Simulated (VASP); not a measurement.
Output of a VASP run:

**OUTCAR**
```
 ion  position               nearest neighbor table
   1  0.500  0.000  0.770-   3 2.26   4 2.26   3 2.26   4 2.26   2 3.58   2 3.58   2 3.60   2 3.60
  LATTYP: Found a base centered orthorhombic cell.
 ALAT       =     5.4425341647
 B/A-ratio  =     1.0100502513
 C/A-ratio  =     0.9283619343
 Subroutine PRICEL returns:
 Original cell was already a primitive cell.
 Subroutine GETGRP returns: Found  8 space group operations
The static configuration has the point symmetry D_2 .
 The point group associated with its full space group is D_2h.
The dynamic configuration has the point symmetry D_2 .
 Subroutine INISYM returns: Found  8 space group operations
 Subroutine IBZKPT returns following result:
 Found     39 irreducible k-points:

 Following reciprocal coordinates:
            Coordinates               Weight
  0.000000  0.000000  0.000000      1.000000
  0.166667  0.000000  0.000000      4.000000
  0.333333  0.000000  0.000000      4.000000
  0.500000  0.000000  0.000000      2.000000
  0.166667  0.166667  0.000000      2.000000
  0.333333  0.166667  0.000000      4.000000
  0.500000  0.166667  0.000000      4.000000
 -0.333333  0.166667  0.000000      4.000000
 -0.166667  0.166667  0.000000      2.000000
  0.333333  0.333333  0.000000      2.000000
  0.500000  0.333333  0.000000      4.000000
 -0.333333  0.333333  0.000000      2.000000
  0.500000  0.500000  0.000000      1.000000
  0.000000  0.000000  0.250000      2.000000
  0.166667  0.000000  0.250000      8.000000
  0.333333  0.000000  0.250000      8.000000
  0.500000  0.000000  0.250000      4.000000
  0.166667  0.166667  0.250000      4.000000
  0.333333  0.166667  0.250000      8.000000
  0.500000  0.166667  0.250000      8.000000
 -0.333333  0.166667  0.250000      8.000000
 -0.166667  0.166667  0.250000      4.000000
  0.333333  0.333333  0.250000      4.000000
  0.500000  0.333333  0.250000      8.000000
 -0.333333  0.333333  0.250000      4.000000
  0.500000  0.500000  0.250000      2.000000
  0.000000  0.000000  0.500000      1.000000
  0.166667  0.000000  0.500000      4.000000
  0.333333  0.000000  0.500000      4.000000
  0.500000  0.000000  0.500000      2.000000
  0.166667  0.166667  0.500000      2.000000
  0.333333  0.166667  0.500000      4.000000
  0.500000  0.166667  0.500000      4.000000
 -0.333333  0.166667  0.500000      4.000000
 -0.166667  0.166667  0.500000      2.000000
  0.333333  0.333333  0.500000      2.000000
  0.500000  0.333333  0.500000      4.000000
 -0.333333  0.333333  0.500000      2.000000
  0.500000  0.500000  0.500000      1.000000
   k-points           NKPTS =     39   k-points in BZ     NKDIM =     39   number of bands    NBANDS=     24
   number of dos      NEDOS =    301   number of ions     NIONS =      4
   total plane-waves  NPLWV =  40960
   dimension x,y,z NGX =    32 NGY =   32 NGZ =   40
   dimension x,y,z NGXF=    64 NGYF=   64 NGZF=   80
   ions per type =               2   2
   PREC   = accura    normal or accurate (medium, high low for compatibility)
   ISTART =      0    job   : 0-new  1-cont  2-samecut
   ICHARG =      2    charge: 1-file 2-atom 10-const
   ISPIN  =      1    spin polarized calculation?
   LNONCOLLINEAR =      F non collinear calculations
   LSORBIT =      F    spin-orbit coupling
   INIWAV =      1    electr: 0-lowe 1-rand  2-diag
   ENCUT  =  600.0 eV  44.10 Ry    6.64 a.u.   7.73  7.73 10.09*2*pi/ulx,y,z
   NELM   =    100;   NELMIN=  2; NELMDL= -5     # of ELM steps
   EDIFF  = 0.1E-06   stopping-criterion for ELM
   LREAL  =      F    real-space projection
   NLSPLINE    = F    spline interpolate recip. space projectors
   LMAXMIX     =    4 max onsite mixed and CHGCAR
   VOSKOWN=      0    Vosko Wilk Nusair interpolation
   EDIFFG = 0.1E-05   stopping-criterion for IOM
   NSW    =      0    number of steps for IOM
   NBLOCK =      1;   KBLOCK =      1    inner block; outer block
...
```

### OSZICAR
```
       N       E                     dE             d eps       ncg     rms          rms(c)
DAV:   1     0.417590224711E+03    0.41759E+03   -0.22302E+04  1904   0.271E+03
DAV:   2     0.341949441419E+02   -0.38340E+03   -0.37669E+03  2048   0.615E+02
DAV:   3    -0.240510155095E+02   -0.58246E+02   -0.57191E+02  2192   0.201E+02
DAV:   4    -0.264768476358E+02   -0.24258E+01   -0.24233E+01  2152   0.453E+01
DAV:   5    -0.265485944615E+02   -0.71747E-01   -0.71727E-01  2440   0.779E+00    0.117E+01
DAV:   6    -0.227746074710E+02    0.37740E+01   -0.26998E+01  3200   0.534E+01    0.487E+00
DAV:   7    -0.227477758047E+02    0.26832E-01   -0.25091E+00  2176   0.102E+01    0.261E+00
DAV:   8    -0.227544806534E+02   -0.67048E-02   -0.68405E-01  2736   0.587E+00    0.113E+00
DAV:   9    -0.227272865209E+02    0.27194E-01   -0.21158E-01  2848   0.416E+00    0.279E-01
DAV:  10    -0.227304211249E+02   -0.31346E-02   -0.25989E-02  2656   0.135E+00    0.261E-01
DAV:  11    -0.227288772015E+02    0.15439E-02   -0.10194E-02  2872   0.892E-01    0.319E-02
DAV:  12    -0.227289919479E+02   -0.11475E-03   -0.98752E-04  2096   0.198E-01    0.538E-02
DAV:  13    -0.227289712910E+02    0.20657E-04   -0.14855E-04  2896   0.137E-01    0.880E-03
DAV:  14    -0.227289711236E+02    0.16742E-06   -0.13655E-05  2120   0.282E-02    0.399E-03
DAV:  15    -0.227289712808E+02   -0.15721E-06   -0.12388E-06  2704   0.139E-02    0.248E-03
DAV:  16    -0.227289714000E+02   -0.11922E-06   -0.93352E-08  1400   0.319E-03    0.215E-03
DAV:  17    -0.227289713620E+02    0.37990E-07   -0.40268E-07  1856   0.436E-03
   1 F= -.22728971E+02 E0= -.22728971E+02  d E =-.552946E-12
```

**OUTCAR**
```
------------------------ aborting loop because EDIFF is reached ----------------------------------------
  FORCE on cell =-STRESS in cart. coord.  units (eV):
  Direction    XX          YY          ZZ          XY          YZ          ZX
  --------------------------------------------------------------------------------------
  Total       -0.0154358     -0.0154358     -0.0352703      0.3497249      0.0000000      0.0000000
  in kB       -0.3271936     -0.3271936     -0.7476287      7.4131600      0.0000000      0.0000000
  external PRESSURE =      -0.4673387 kB  Pullay stress =       0.0000000 kB
  volume of cell :       75.58
      direct lattice vectors                 reciprocal lattice vectors
     3.867791774 -0.019338959  0.000000000     0.258551923  0.001292760  0.000000000
    -0.019338959  3.867791774  0.000000000     0.001292760  0.258551923  0.000000000
     0.000000000  0.000000000  5.052641545     0.000000000  0.000000000  0.197916276
 POSITION                                       TOTAL-FORCE (eV/Angst)
 -----------------------------------------------------------------------------------
      1.93390     -0.00967      3.88964         0.000000      0.000000      0.000233
     -0.00967      1.93390      1.16300         0.000000      0.000000     -0.000233
      1.92423      1.92423      0.00000        -0.000000      0.000000      0.000000
      0.00000      0.00000      0.00000         0.000000      0.000000      0.000000
 -----------------------------------------------------------------------------------
    total drift:                                0.000000     -0.000000     -0.000000
  FREE ENERGIE OF THE ION-ELECTRON SYSTEM (eV)
  ---------------------------------------------------
  free  energy   TOTEN  =       -22.7289713620 eV

  energy  without entropy=      -22.7289713620  energy(sigma->0) =      -22.72897136
```
(Selected blocks of OUTCAR.)

**POSCAR**
```
SnO
1
    3.8677917736    -0.0193389589     0.0000000000
   -0.0193389589     3.8677917736     0.0000000000
    0.0000000000     0.0000000000     5.0526415445
Sn O
2 2
Direct
  0.5000000000   0.0000000000   0.7698230672
  1.0000000000   0.5000000000   0.2301769328
  0.5000000000   0.5000000000   1.0000000000
  0.0000000000   1.0000000000   1.0000000000
```

### Question
Write an INCAR and KPOINTS that could have produced this output.

### Answer
Several could match; the one computed here: the input of the run itself, PBE GGA, plane waves, VASP's PBE PAW potentials (set 64).

INCAR:
```
ENCUT = 600
PREC = Accurate
ISIF = 2   # forces and stress, cell fixed
SIGMA = 0.05   # width (eV)
LCHARG = .False.
NELM = 100
LMAXMIX = 4   # l cut-off of mixed one-centre charges
LREAL = .False.   # projection in real space or not
LWAVE = .False.
ISMEAR = 0   # Gaussian
EDIFF = 1E-7
ALGO = Normal   # blocked Davidson
SYSTEM = SnO
GGA = PE
LASPH = .True.   # aspherical one-centre terms
```

File KPOINTS:
```
Automatic mesh
0
G
  6 6 4
0 0 0
```

POTCAR, in this order: Sn_d O (PBE.64 set). Program: vasp_std.

Without a dispersion term in the relaxation, distances and binding between the weakly bound layers, chains or molecules are unreliable, and so is what depends on them.

The compound is SnO in the litharge structure. This cell was strained or had an atom moved on purpose.
